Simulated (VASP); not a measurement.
# ZnGaAsS: band offset of GaAs and ZnS

ZnGaAsS, interface, 32 atoms in the cell. PBE, superlattice band alignment; PAW potentials As, Ga_d, S, Zn (PBE set).

Materials: GaAs, ZnS; Interface: (110); Units of each material: 4.

## Input

INCAR.step1:
```
SYSTEM = ZnGaAsS
PREC = Accurate
ENCUT = 430
EDIFF = 1E-7
ISMEAR = 0
SIGMA = 0.05
ALGO = Normal
LREAL = .False.
LASPH = .True.
NELM = 100
LWAVE = .False.
LCHARG = .False.
IBRION = 2
NSW = 30
ISIF = 3
EDIFFG = -0.005
KPAR = 4
```

INCAR.step2:
```
SYSTEM = ZnGaAsS
PREC = Accurate
ENCUT = 360
EDIFF = 1E-6
ISMEAR = 0
SIGMA = 0.05
ALGO = Normal
LREAL = .False.
LASPH = .True.
NELM = 100
LWAVE = .False.
LCHARG = .False.
LVHAR = .True.
KPAR = 4
```

INCAR.step3, as INCAR.step2 but for:
```
- ENCUT = 360
- LVHAR = .True.
+ ENCUT = 420
+ IBRION = 2
+ NSW = 30
+ ISIF = 3
+ LATTICE_CONSTRAINTS = .FALSE. .FALSE. .TRUE.
+ EDIFFG = -0.01
```

INCAR.step5:
```
SYSTEM = ZnGaAsS
PREC = Accurate
ENCUT = 360
EDIFF = 1E-5
ISMEAR = 0
SIGMA = 0.05
ALGO = Normal
LREAL = .False.
LASPH = .True.
NELM = 100
LWAVE = .False.
LCHARG = .False.
LVHAR = .True.
LHFCALC = .True.
AEXX = 0.25
HFSCREEN = 0.2
GGA = PE
PRECFOCK = Fast
KPAR = 4
```

INCAR.step7:
```
SYSTEM = ZnGaAsS
PREC = Accurate
ENCUT = 360
EDIFF = 1E-6
ISMEAR = 0
SIGMA = 0.05
ALGO = Normal
LREAL = .False.
LASPH = .True.
NELM = 100
LWAVE = .False.
LCHARG = .False.
LVHAR = .True.
KPAR = 4
NCORE = 2
IBRION = 2
NSW = 50
ISIF = 2
EDIFFG = -0.04
POTIM = 0.3
```

KPOINTS.step1:
```
k-points
0
Gamma
  7 7 7
```

KPOINTS.step2:
```
k-points
0
Gamma
  4 6 6
```

KPOINTS.step5:
```
k-points
0
Gamma
  4 4 4
```

KPOINTS.step6:
```
k-points
0
Gamma
  4 4 6
```

KPOINTS.step7:
```
k-points
0
Gamma
  4 6 1
```

POSCAR.step1:
```
GaAs
1.0
    0.0000000000      2.8268500000      2.8268500000
    2.8268500000      0.0000000000      2.8268500000
    2.8268500000      2.8268500000      0.0000000000
As Ga
1 1
Direct
    0.2500000000      0.2500000000      0.2500000000
    0.0000000000      0.0000000000      0.0000000000
```

POSCAR.step2:
```
GaAs
1.0
    5.7448416934      0.0000000000      0.0000000000
    0.0000000000      4.0622165183      0.0000000000
    0.0000000000      0.0000000000      4.0622165183
As Ga
2 2
Direct
    0.7500000000      0.5000000000      0.0000000000
    0.2500000000      0.0000000000      0.5000000000
    0.0000000000      0.0000000000      0.0000000000
    0.5000000000      0.5000000000      0.5000000000
```

POSCAR.step3:
```
ZnS
1.0
    5.7448416934      0.0000000000      0.0000000000
    0.0000000000      4.0622165183      0.0000000000
    0.0000000000      0.0000000000      3.3812313963
S Zn
2 2
Direct
    0.7500000000      0.5000000000      0.0000000000
    0.2500000000      0.0000000000      0.5000000000
    0.0000000000      0.0000000000      0.0000000000
    0.5000000000      0.5000000000      0.5000000000
```

POSCAR.step4:
```
ZnS
1.0
    5.7448416934      0.0000000000      0.0000000000
    0.0000000000      4.0622165183      0.0000000000
    0.0000000000      0.0000000000      3.7255047162
S Zn
2 2
Direct
    0.7550047380      0.5000000000      0.0000000000
    0.2550047380      0.0000000000      0.5000000000
    0.9949952620      0.0000000000      0.0000000000
    0.4949952620      0.5000000000      0.5000000000
```

POSCAR.step7:
```
ZnGaAsS
1.0
    5.7448416934      0.0000000000      0.0000000000
    0.0000000000      4.0622165183      0.0000000000
    0.0000000000      0.0000000000     31.1508849380
As Ga S Zn
8 8 8 8
Direct
    0.7500000000      0.5000000000      0.0000000000
    0.2500000000      0.0000000000      0.0652022650
    0.7500000000      0.5000000000      0.1304045300
    0.2500000000      0.0000000000      0.1956067950
    0.7500000000      0.5000000000      0.2608090610
    0.2500000000      0.0000000000      0.3260113260
    0.7500000000      0.5000000000      0.3912135910
    0.2500000000      0.0000000000      0.4564158560
    0.0000000000      0.0000000000      0.0000000000
    0.5000000000      0.5000000000      0.0652022650
    0.0000000000      0.0000000000      0.1304045300
    0.5000000000      0.5000000000      0.1956067950
    0.0000000000      0.0000000000      0.2608090610
    0.5000000000      0.5000000000      0.3260113260
    0.0000000000      0.0000000000      0.3912135910
    0.5000000000      0.5000000000      0.4564158560
    0.7550047380      0.5000000000      0.5216181210
    0.2550047380      0.0000000000      0.5814158560
    0.7550047380      0.5000000000      0.6412135910
    0.2550047380      0.0000000000      0.7010113260
    0.7550047380      0.5000000000      0.7608090610
    0.2550047380      0.0000000000      0.8206067950
    0.7550047380      0.5000000000      0.8804045300
    0.2550047380      0.0000000000      0.9402022650
    0.9949952620      0.0000000000      0.5216181210
    0.4949952620      0.5000000000      0.5814158560
    0.9949952620      0.0000000000      0.6412135910
    0.4949952620      0.5000000000      0.7010113260
    0.9949952620      0.0000000000      0.7608090610
    0.4949952620      0.5000000000      0.8206067950
    0.9949952620      0.0000000000      0.8804045300
    0.4949952620      0.5000000000      0.9402022650
```

Commands (each step's output is kept before the next begins):
```
cat potpaw_PBE.64/As/POTCAR potpaw_PBE.64/Ga_d/POTCAR > POTCAR
cp INCAR.step1 INCAR
cp KPOINTS.step1 KPOINTS
cp POSCAR.step1 POSCAR
mpirun -np 8 vasp_std > vasp.out
rm WAVECAR CHG
cp INCAR.step2 INCAR
cp KPOINTS.step2 KPOINTS
cp POSCAR.step2 POSCAR
mpirun -np 8 vasp_std > vasp.out
cat potpaw_PBE.64/S/POTCAR potpaw_PBE.64/Zn/POTCAR > POTCAR
rm WAVECAR CHG
cp INCAR.step3 INCAR
cp POSCAR.step3 POSCAR
mpirun -np 8 vasp_std > vasp.out
rm WAVECAR CHG
cp INCAR.step2 INCAR
cp POSCAR.step4 POSCAR
mpirun -np 8 vasp_std > vasp.out
cat potpaw_PBE.64/As/POTCAR potpaw_PBE.64/Ga_d/POTCAR > POTCAR
rm WAVECAR CHG
cp INCAR.step5 INCAR
cp KPOINTS.step5 KPOINTS
cp POSCAR.step2 POSCAR
mpirun -np 8 vasp_std > vasp.out
cat potpaw_PBE.64/S/POTCAR potpaw_PBE.64/Zn/POTCAR > POTCAR
rm WAVECAR CHG
cp KPOINTS.step6 KPOINTS
cp POSCAR.step4 POSCAR
mpirun -np 8 vasp_std > vasp.out
cat potpaw_PBE.64/As/POTCAR potpaw_PBE.64/Ga_d/POTCAR potpaw_PBE.64/S/POTCAR potpaw_PBE.64/Zn/POTCAR > POTCAR
rm WAVECAR CHG
cp INCAR.step7 INCAR
cp KPOINTS.step7 KPOINTS
cp POSCAR.step7 POSCAR
mpirun -np 8 vasp_std > vasp.out
```

## Result

- Valence offset, second less first (eV): -0.98
- Conduction offset, second less first (eV): 0.19
- Valence offset by core potentials (eV): -0.98
- Valence offset with HSE06 edges (eV): -1.27
- Conduction offset with HSE06 edges (eV): 0.21
- Type: I
- Second's layer height over the first's: 0.917

GaAs and ZnS:

| Quantity | GaAs | ZnS |
|---|---|---|
| Gap (eV) | 0.16 | 1.34 |
| Gap under HSE06 (eV) | 1.02 | 2.50 |

Limits: the second material is strained onto the first one's lattice, and spin-orbit coupling is left out.

VASP 6.6.1 took 1920 s on 8 cores (AMD EPYC 9R45 (Zen 5)), a shared host.
